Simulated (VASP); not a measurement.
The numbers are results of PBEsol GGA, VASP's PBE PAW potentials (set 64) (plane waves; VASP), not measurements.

A VASP calculation is set up with these files.

### POSCAR
```
Mg4Te3S
4.4154510
  0.9999999890   0.0000000000   0.0000000000
  0.0000000000   2.0137661234   0.0000000000
  0.0000000000   0.0000000000   1.3971144835
Mg Te S
4 3 1
Cartesian
  0.0000000000   0.5526317581   1.3710274265
  0.0000000000   1.4611343653   1.3710274265
  0.4999999945   0.0000000000   0.6780442177
  0.4999999945   1.0068830617   0.7642963438
  0.4999999945   0.5327734648   0.3507239284
  0.4999999945   1.4809926586   0.3507239284
  0.0000000000   0.0000000000   1.0565199981
  0.0000000000   1.0068830617   1.0432091478
```

**KPOINTS**
```
kpoints
0
Gamma
  6 3 4
```

### INCAR
```
! general
SYSTEM  =Mg4Te3S
PREC    =Accurate
ENCUT   =400   ! plane-wave cut-off (eV)
LREAL   =F   ! projection in real space or not
LASPH   =T   ! aspherical one-centre terms

! electronic loop
EDIFF   =1E-8   ! SCF stop (eV)
NELM    =100
ALGO    =Normal
LMAXMIX =4   ! l cut-off of mixed one-centre charges

! smearing
ISMEAR  =0   ! Gaussian
SIGMA   =0.01   ! width (eV)

! functional
GGA     =PS

! ions
IBRION  =8
NSW     =1   ! most ionic steps

! output
LWAVE   =F
LCHARG  =F

! other
LEPSILON=T
```

POTCAR, in this order: Mg Te S (PBE.64 set). Program: vasp_std.

What VASP printed:

File OUTCAR:
```
 ion  position               nearest neighbor table
   1  0.000  0.274  0.981-   8 2.47   5 2.77   5 2.77   7 2.81
   2  0.000  0.726  0.981-   8 2.47   6 2.77   6 2.77   7 2.81
   3  0.500  0.000  0.485-   5 2.76   6 2.76   7 2.77   7 2.77
   4  0.500  0.500  0.547-   8 2.53   8 2.53   5 2.78   6 2.78
   5  0.500  0.265  0.251-   3 2.76   1 2.77   1 2.77   4 2.78
   6  0.500  0.735  0.251-   3 2.76   2 2.77   2 2.77   4 2.78
   7  0.000  0.000  0.756-   3 2.77   3 2.77   1 2.81   2 2.81
   8  0.000  0.500  0.747-   1 2.47   2 2.47   4 2.53   4 2.53
  LATTYP: Found a simple orthorhombic cell.
 ALAT       =     4.4154509513
 B/A-ratio  =     1.3971144989
 C/A-ratio  =     2.0137661456
 Subroutine PRICEL returns:
 Original cell was already a primitive cell.
 Subroutine GETGRP returns: Found  4 space group operations
The static configuration has the point symmetry C_2v.
The dynamic configuration has the point symmetry C_2v.
 Subroutine INISYM returns: Found  4 space group operations
 Subroutine IBZKPT returns following result:
 Found     24 irreducible k-points:

 Following reciprocal coordinates:
            Coordinates               Weight
  0.000000  0.000000  0.000000      1.000000
  0.166667  0.000000  0.000000      2.000000
  0.333333  0.000000  0.000000      2.000000
  0.500000  0.000000  0.000000      1.000000
  0.000000  0.333333  0.000000      2.000000
  0.166667  0.333333  0.000000      4.000000
  0.333333  0.333333  0.000000      4.000000
  0.500000  0.333333  0.000000      2.000000
  0.000000  0.000000  0.250000      2.000000
  0.166667  0.000000  0.250000      4.000000
  0.333333  0.000000  0.250000      4.000000
  0.500000  0.000000  0.250000      2.000000
  0.000000  0.333333  0.250000      4.000000
  0.166667  0.333333  0.250000      8.000000
  0.333333  0.333333  0.250000      8.000000
  0.500000  0.333333  0.250000      4.000000
  0.000000  0.000000  0.500000      1.000000
  0.166667  0.000000  0.500000      2.000000
  0.333333  0.000000  0.500000      2.000000
  0.500000  0.000000  0.500000      1.000000
  0.000000  0.333333  0.500000      2.000000
  0.166667  0.333333  0.500000      4.000000
  0.333333  0.333333  0.500000      4.000000
  0.500000  0.333333  0.500000      2.000000
 Subroutine IBZKPT_HF returns following result:
   k-points           NKPTS =     24   k-points in BZ     NKDIM =     24   number of bands    NBANDS=     21
   number of dos      NEDOS =    301   number of ions     NIONS =      8
   total plane-waves  NPLWV =  72000
   dimension x,y,z NGX =    30 NGY =   60 NGZ =   40
   dimension x,y,z NGXF=    60 NGYF=  120 NGZF=   80
   ions per type =               4   3   1
   PREC   = accura    normal or accurate (medium, high low for compatibility)
   ISTART =      0    job   : 0-new  1-cont  2-samecut
   ICHARG =      2    charge: 1-file 2-atom 10-const
   ISPIN  =      1    spin polarized calculation?
   LNONCOLLINEAR =      F non collinear calculations
   LSORBIT =      F    spin-orbit coupling
   INIWAV =      1    electr: 0-lowe 1-rand  2-diag
   ENCUT  =  400.0 eV  29.40 Ry    5.42 a.u.   7.20 14.50 10.06*2*pi/ulx,y,z
   NELM   =    100;   NELMIN=  2; NELMDL= -5     # of ELM steps
   EDIFF  = 0.1E-07   stopping-criterion for ELM
   LREAL  =      F    real-space projection
   NLSPLINE    = F    spline interpolate recip. space projectors
   LMAXMIX     =    4 max onsite mixed and CHGCAR
   VOSKOWN=      0    Vosko Wilk Nusair interpolation
   EDIFFG = 0.1E-06   stopping-criterion for IOM
   NSW    =      1    number of steps for IOM
   NBLOCK =      1;   KBLOCK =      1    inner block; outer block
   IBRION =      8    ionic relax: 0-MD 1-quasi-New 2-CG
   NFREE  =      0    steps in history (QN), initial steepest desc. (CG)
   ISIF   =      2    stress and relaxation
...
```

**OSZICAR**
```
...
RMM:  11    -0.503574595290E-01   -0.13478E-06   -0.30690E-09  2021   0.231E-05    0.137E-05
RMM:  12    -0.503574887320E-01   -0.29203E-07    0.14335E-08  2113   0.106E-05    0.125E-06
RMM:  13    -0.503574908733E-01   -0.21412E-08    0.21274E-08  1630   0.682E-06    0.752E-07
 Linear response progress:
  Degree of freedom:  14/ 18
       N       E                     dE             d eps       ncg     rms          rms(c)
RMM:   1    -0.597642432259E-01   -0.59764E-01    0.73853E-02  2344   0.825E-01
RMM:   2    -0.597813458312E-01   -0.17103E-04   -0.15927E-03  1962   0.184E-01    0.660E-02
RMM:   3    -0.598426907251E-01   -0.61345E-04   -0.35672E-04  2065   0.618E-02    0.373E-02
RMM:   4    -0.600111012785E-01   -0.16841E-03   -0.24524E-04  2107   0.436E-02    0.126E-02
RMM:   5    -0.599929945124E-01    0.18107E-04   -0.52914E-06  2117   0.986E-03    0.111E-02
RMM:   6    -0.599690242074E-01    0.23970E-04   -0.23737E-06  2062   0.634E-03    0.160E-03
RMM:   7    -0.599727269658E-01   -0.37028E-05   -0.30061E-07  2164   0.160E-03    0.108E-03
RMM:   8    -0.599704634705E-01    0.22635E-05   -0.14328E-07  2188   0.961E-04    0.291E-04
RMM:   9    -0.599700580849E-01    0.40539E-06   -0.35580E-08  2164   0.312E-04    0.112E-04
RMM:  10    -0.599697282103E-01    0.32987E-06    0.26747E-08  2097   0.203E-04    0.310E-05
RMM:  11    -0.599696076226E-01    0.12059E-06    0.12781E-07  2180   0.556E-05    0.194E-05
RMM:  12    -0.599695888500E-01    0.18773E-07   -0.36805E-08  2069   0.274E-05    0.446E-06
RMM:  13    -0.599696034630E-01   -0.14613E-07   -0.85376E-09  2210   0.126E-05    0.272E-06
RMM:  14    -0.599696033076E-01    0.15543E-09    0.83187E-09  1938   0.970E-06    0.890E-07
 Linear response progress:
  Degree of freedom:  15/ 18
       N       E                     dE             d eps       ncg     rms          rms(c)
RMM:   1    -0.560286122586E-01   -0.56029E-01    0.69996E-02  2008   0.818E-01
RMM:   2    -0.559845717449E-01    0.44041E-04   -0.14486E-03  1683   0.180E-01    0.543E-02
RMM:   3    -0.560976814084E-01   -0.11311E-03   -0.23168E-04  1741   0.531E-02    0.319E-02
RMM:   4    -0.562761529915E-01   -0.17847E-03   -0.13390E-04  1734   0.349E-02    0.993E-03
RMM:   5    -0.562780026534E-01   -0.18497E-05   -0.22487E-06  1800   0.708E-03    0.891E-03
RMM:   6    -0.562728038675E-01    0.51988E-05   -0.89574E-07  1771   0.388E-03    0.913E-04
RMM:   7    -0.562757786433E-01   -0.29748E-05   -0.30497E-08  1831   0.795E-04    0.677E-04
RMM:   8    -0.562760164857E-01   -0.23784E-06   -0.17808E-08  1797   0.494E-04    0.245E-04
RMM:   9    -0.562755316491E-01    0.48484E-06   -0.38604E-10  1816   0.134E-04    0.636E-05
RMM:  10    -0.562755011542E-01    0.30495E-07    0.95964E-10  1825   0.626E-05    0.119E-05
RMM:  11    -0.562754981810E-01    0.29732E-08   -0.11372E-08  1867   0.186E-05    0.995E-06
 Linear response progress:
  Degree of freedom:  16/ 18
       N       E                     dE             d eps       ncg     rms          rms(c)
RMM:   1    -0.111179402932E+00   -0.11118E+00    0.89178E-02  2350   0.172E+00
RMM:   2    -0.110091389476E+00    0.10880E-02   -0.40012E-03  1850   0.276E-01    0.103E-01
RMM:   3    -0.110418350506E+00   -0.32696E-03   -0.56639E-04  1706   0.813E-02    0.469E-02
RMM:   4    -0.110791143958E+00   -0.37279E-03   -0.27261E-04  1822   0.504E-02    0.186E-02
RMM:   5    -0.110789735224E+00    0.14087E-05   -0.16810E-05  2037   0.176E-02    0.878E-03
RMM:   6    -0.110786912295E+00    0.28229E-05   -0.20711E-07  2070   0.218E-03    0.688E-03
RMM:   7    -0.110807010804E+00   -0.20099E-04   -0.95426E-07  1826   0.332E-03    0.813E-04
RMM:   8    -0.110800227994E+00    0.67828E-05   -0.46329E-08  1911   0.825E-04    0.306E-04
RMM:   9    -0.110797604686E+00    0.26233E-05   -0.15711E-08  1873   0.358E-04    0.129E-04
RMM:  10    -0.110797772552E+00   -0.16787E-06   -0.40178E-08  2119   0.894E-05    0.429E-05
RMM:  11    -0.110798141982E+00   -0.36943E-06   -0.12573E-07  1944   0.562E-05    0.250E-05
RMM:  12    -0.110798055894E+00    0.86088E-07    0.13392E-07  2013   0.239E-05    0.864E-06
RMM:  13    -0.110798084653E+00   -0.28760E-07   -0.69542E-08  1979   0.144E-05    0.609E-06
RMM:  14    -0.110798108647E+00   -0.23994E-07    0.88331E-08  1737   0.126E-05    0.812E-07
RMM:  15    -0.110798111725E+00   -0.30775E-08    0.38304E-08  1387   0.111E-05    0.435E-07
 Linear response progress:
  Degree of freedom:  17/ 18
       N       E                     dE             d eps       ncg     rms          rms(c)
RMM:   1    -0.120273528989E+00   -0.12027E+00    0.11188E-01  2378   0.177E+00
RMM:   2    -0.119462225099E+00    0.81130E-03   -0.38398E-03  1872   0.287E-01    0.935E-02
RMM:   3    -0.119656967247E+00   -0.19474E-03   -0.70516E-04  1865   0.877E-02    0.417E-02
RMM:   4    -0.119899038586E+00   -0.24207E-03   -0.35482E-04  2098   0.532E-02    0.208E-02
RMM:   5    -0.119834451913E+00    0.64587E-04   -0.21147E-05  2063   0.187E-02    0.907E-03
RMM:   6    -0.119837527428E+00   -0.30755E-05   -0.74151E-07  2137   0.342E-03    0.670E-03
RMM:   7    -0.119863591943E+00   -0.26065E-04   -0.21745E-06  1992   0.475E-03    0.103E-03
RMM:   8    -0.119857504721E+00    0.60872E-05   -0.80658E-08  2089   0.104E-03    0.839E-04
RMM:   9    -0.119854911202E+00    0.25935E-05   -0.54663E-08  2101   0.414E-04    0.333E-04
RMM:  10    -0.119853302418E+00    0.16088E-05   -0.81242E-08  2019   0.315E-04    0.147E-04
RMM:  11    -0.119853426873E+00   -0.12446E-06   -0.23514E-07  2163   0.108E-04    0.728E-05
RMM:  12    -0.119853399522E+00    0.27351E-07   -0.51204E-08  2175   0.355E-05    0.303E-05
RMM:  13    -0.119853507569E+00   -0.10805E-06   -0.22877E-08  2072   0.267E-05    0.962E-06
RMM:  14    -0.119853503544E+00    0.40251E-08    0.14739E-07  2103   0.172E-05    0.249E-06
RMM:  15    -0.119853505792E+00   -0.22485E-08    0.31271E-08  1881   0.143E-05    0.540E-07
 Linear response progress:
  Degree of freedom:  18/ 18
       N       E                     dE             d eps       ncg     rms          rms(c)
RMM:   1    -0.116266765990E+00   -0.11627E+00    0.10776E-01  2035   0.178E+00
RMM:   2    -0.115521360892E+00    0.74541E-03   -0.36667E-03  1603   0.290E-01    0.827E-02
RMM:   3    -0.115755584109E+00   -0.23422E-03   -0.52997E-04  1599   0.808E-02    0.392E-02
RMM:   4    -0.115995338043E+00   -0.23975E-03   -0.22882E-04  1759   0.449E-02    0.194E-02
RMM:   5    -0.115984662720E+00    0.10675E-04   -0.13304E-05  1806   0.158E-02    0.809E-03
RMM:   6    -0.115985920007E+00   -0.12573E-05   -0.18760E-07  1822   0.230E-03    0.589E-03
RMM:   7    -0.116005356352E+00   -0.19436E-04   -0.97824E-07  1673   0.335E-03    0.576E-04
RMM:   8    -0.116000649248E+00    0.47071E-05   -0.28595E-08  1748   0.749E-04    0.437E-04
RMM:   9    -0.115998615060E+00    0.20342E-05   -0.15142E-08  1734   0.299E-04    0.131E-04
RMM:  10    -0.115998671733E+00   -0.56672E-07   -0.92861E-08  1817   0.112E-04    0.339E-05
RMM:  11    -0.115998772344E+00   -0.10061E-06   -0.16565E-07  1837   0.622E-05    0.300E-05
RMM:  12    -0.115998729597E+00    0.42747E-07    0.75376E-09  1868   0.303E-05    0.140E-05
RMM:  13    -0.115998735012E+00   -0.54147E-08   -0.10559E-07  1783   0.252E-05    0.718E-06
RMM:  14    -0.115998720974E+00    0.14038E-07   -0.84939E-08  1723   0.209E-05    0.255E-06
RMM:  15    -0.115998729348E+00   -0.83735E-08   -0.12732E-07  1429   0.195E-05    0.839E-07
RMM:  16    -0.115998732906E+00   -0.35581E-08   -0.64582E-08  1269   0.192E-05    0.207E-07
 Linear response finished
```

### OUTCAR
```
------------------------ aborting loop because EDIFF is reached ----------------------------------------

 HEAD OF MICROSCOPIC STATIC DIELECTRIC TENSOR (INDEPENDENT PARTICLE, excluding Hartree and local field effects)
 ------------------------------------------------------
           6.051405     0.000000     0.000000
           0.000000     6.087326     0.000000
           0.000000     0.000000     6.017143
 ------------------------------------------------------

 MACROSCOPIC STATIC DIELECTRIC TENSOR (including local field effects in DFT)
 ------------------------------------------------------
           5.521031     0.000000     0.000000
           0.000000     5.491317     0.000000
           0.000000     0.000000     5.410747
 ------------------------------------------------------

 PIEZOELECTRIC TENSOR (including local field effects)  for field in x, y, z        (e  Angst)
          XX          YY          ZZ          XY          YZ          ZX
  --------------------------------------------------------------------------------
  x     0.00000     0.00000     0.00000     0.00000     0.00000    -6.26941
  y     0.00000     0.00000     0.00000     0.00000     6.12757     0.00000
  z    -6.17205     6.28565    -0.10520     0.00000     0.00000     0.00000

 PIEZOELECTRIC TENSOR (including local field effects)  for field in x, y, z        (C/m^2)
          XX          YY          ZZ          XY          YZ          ZX
  --------------------------------------------------------------------------------
  x     0.00000     0.00000     0.00000     0.00000     0.00000    -0.41474
  y     0.00000     0.00000     0.00000     0.00000     0.40535     0.00000
  z    -0.40829     0.41581    -0.00696     0.00000     0.00000     0.00000

 BORN EFFECTIVE CHARGES (including local field effects) (in |e|, cummulative output)
 ---------------------------------------------------------------------------------
 ion    1
    1     1.91143     0.00000     0.00000
    2     0.00000     1.97677     0.01646
    3     0.00000     0.10377     1.89334
 ion    2
    1     1.91143     0.00000     0.00000
    2     0.00000     1.97677    -0.01646
    3     0.00000    -0.10377     1.89334
 ion    3
    1     1.87558     0.00000     0.00000
    2     0.00000     1.83789     0.00000
    3     0.00000     0.00000     1.84340
 ion    4
    1     2.00274     0.00000     0.00000
    2     0.00000     2.08549     0.00000
    3     0.00000     0.00000     2.06825
 ion    5
    1    -1.78316     0.00000     0.00000
    2     0.00000    -1.82911    -0.05560
    3     0.00000     0.05115    -1.92037
 ion    6
    1    -1.78316     0.00000     0.00000
    2     0.00000    -1.82911     0.05560
    3     0.00000    -0.05115    -1.92037
 ion    7
    1    -1.91404     0.00000     0.00000
    2     0.00000    -1.89908     0.00000
    3     0.00000     0.00000    -1.72042
 ion    8
    1    -2.22081     0.00000     0.00000
    2     0.00000    -2.31963     0.00000
    3     0.00000     0.00000    -2.13717

   1 f  =    9.547248 THz    59.987125 2PiTHz  318.461898 cm-1    39.484225 meV
             X         Y         Z           dx          dy          dz
      0.000000  2.440118  6.053704    -0.000000    0.330465   -0.354893
      0.000000  6.451567  6.053704    -0.000000    0.330465    0.354893
      2.207725  0.000000  2.993871     0.000000   -0.177041    0.000000
      2.207725  4.445843  3.374713    -0.000000    0.217536    0.000000
      2.207725  2.352435  1.548604     0.000000    0.005620    0.020358
      2.207725  6.539251  1.548604     0.000000    0.005620   -0.020358
      0.000000  0.000000  4.665012    -0.000000    0.018966    0.000000
      0.000000  4.445843  4.606239    -0.000000   -0.670649   -0.000000

   2 f  =    9.232033 THz    58.006573 2PiTHz  307.947469 cm-1    38.180603 meV
             X         Y         Z           dx          dy          dz
      0.000000  2.440118  6.053704    -0.000000    0.390905   -0.463310
      0.000000  6.451567  6.053704    -0.000000   -0.390905   -0.463310
      2.207725  0.000000  2.993871    -0.000000   -0.000000    0.107091
      2.207725  4.445843  3.374713    -0.000000    0.000000    0.204250
      2.207725  2.352435  1.548604     0.000000   -0.026252    0.033803
      2.207725  6.539251  1.548604     0.000000    0.026252    0.033803
      0.000000  0.000000  4.665012     0.000000   -0.000000   -0.027312
      0.000000  4.445843  4.606239     0.000000   -0.000000    0.455498

   3 f  =    8.460751 THz    53.160464 2PiTHz  282.220262 cm-1    34.990837 meV
             X         Y         Z           dx          dy          dz
      0.000000  2.440118  6.053704     0.114909    0.000000    0.000000
      0.000000  6.451567  6.053704     0.114909   -0.000000    0.000000
      2.207725  0.000000  2.993871     0.023923   -0.000000   -0.000000
      2.207725  4.445843  3.374713     0.691619   -0.000000   -0.000000
      2.207725  2.352435  1.548604    -0.024370    0.000000   -0.000000
      2.207725  6.539251  1.548604    -0.024370   -0.000000    0.000000
      0.000000  0.000000  4.665012    -0.011016   -0.000000    0.000000
      0.000000  4.445843  4.606239    -0.702406   -0.000000    0.000000

   4 f  =    8.302711 THz    52.167472 2PiTHz  276.948629 cm-1    34.337238 meV
             X         Y         Z           dx          dy          dz
      0.000000  2.440118  6.053704    -0.000000    0.201679    0.173348
      0.000000  6.451567  6.053704    -0.000000   -0.201679    0.173348
      2.207725  0.000000  2.993871    -0.000000   -0.000000   -0.455121
      2.207725  4.445843  3.374713    -0.000000    0.000000   -0.685101
      2.207725  2.352435  1.548604     0.000000    0.024521    0.053489
      2.207725  6.539251  1.548604     0.000000   -0.024521    0.053489
      0.000000  0.000000  4.665012    -0.000000    0.000000    0.030212
      0.000000  4.445843  4.606239     0.000000   -0.000000    0.417391

   5 f  =    7.988689 THz    50.194413 2PiTHz  266.473979 cm-1    33.038548 meV
...
```
(Selected blocks of OUTCAR.)

The dielectric response may not be converged in the k-mesh; for small gaps it tends to come out too large.

The structure comes from a computed database's Mg4Te3S entry (Pmm2); how it stands against other phases isn't given here. It was relaxed first.
